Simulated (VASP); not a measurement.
Input of a VASP 6.6.1 run:

INCAR

```
SYSTEM = Na2IO4F4
ALGO = Normal
EDIFF = 1E-6
ENCUT = 520
GGA = PE
ISIF = 2
ISMEAR = 1
IVDW = 13
LASPH = .TRUE.
LCHARG = .FALSE.
LREAL = .FALSE.
LWAVE = .FALSE.
NBANDS = 48
NELM = 60
PREC = Accurate
SIGMA = 0.15
```

The input KPOINTS:

```
Automatic mesh
0
Gamma
  3 3 2
  0.5 0.5 0.5
```

POSCAR

```
Na2IO4F4
1.0
    3.5565750000      3.7365960000      0.0500870000
    3.4648330000     -3.6492040000      0.1011610000
   -0.1604520000      0.0516130000     -7.3592780000
I Na O F
1 2 4 4
Direct
    0.5314106647      0.4563972158      0.7500936049
    0.9989039698      1.0193935157      1.0294367152
    0.9698372893      1.0020110682      0.4634038396
    0.6903169240      0.3175357184      0.9434668910
    0.3390413767      0.5842226340      0.3223203569
    0.4629090435      0.6899560086      0.2156849306
    0.6702439326      0.2895366042      0.5595554782
    0.2268473043      0.1724583003      0.7483151411
    0.7426651999      0.8445269950      0.2079219004
    0.1704014286      0.3031444458      0.2851341248
    0.7983564014      0.7840430198      0.7450174940
```

Potentials or basis: VASP PAW PBE potentials, release 64 (I, Na_pv, O, F).

Command:

```sh
$ cat potpaw_PBE.64/I/POTCAR potpaw_PBE.64/Na_pv/POTCAR potpaw_PBE.64/O/POTCAR potpaw_PBE.64/F/POTCAR > POTCAR
$ mpirun -np 1 vasp_std > vasp.out
```

Q: Predict the band gap on the k mesh.

A: None (metal or under the smearing width).

Q: Predict the dispersion energy per atom.

A: -0.072 eV.

Q: Estimate the pressure.

A: 6.1 GPa.

Forces on the atoms (eV/Å):
```
I    0.194  1.232 -0.599
Na   0.523 -0.195  0.687
Na   0.001 -0.108 -0.366
O    0.011 -0.852  0.639
O   -1.174 -1.440 -7.740
O   -0.456 -1.613  7.350
O    0.163 -0.399 -0.005
F   -0.052  0.043 -0.101
F    5.219  1.909 -0.984
F   -4.124  1.145  1.074
F   -0.305  0.278  0.044
```

Caveat: the k mesh is coarse (spacing up to 0.43 Å⁻¹), so the values aren't converged; the standard files for N, O and F lose accuracy on very short bonds; an odd number of electrons without spin polarisation forces a metal; a magnetic or distorted state may lie lower. Spin-orbit coupling is left out, which matters for the levels of I.

The PBE+D4 single point behind this (11 atoms in its input) took 52 s on one MPI rank of Intel Xeon 6975P-C (Granite Rapids). The host was shared with other jobs.
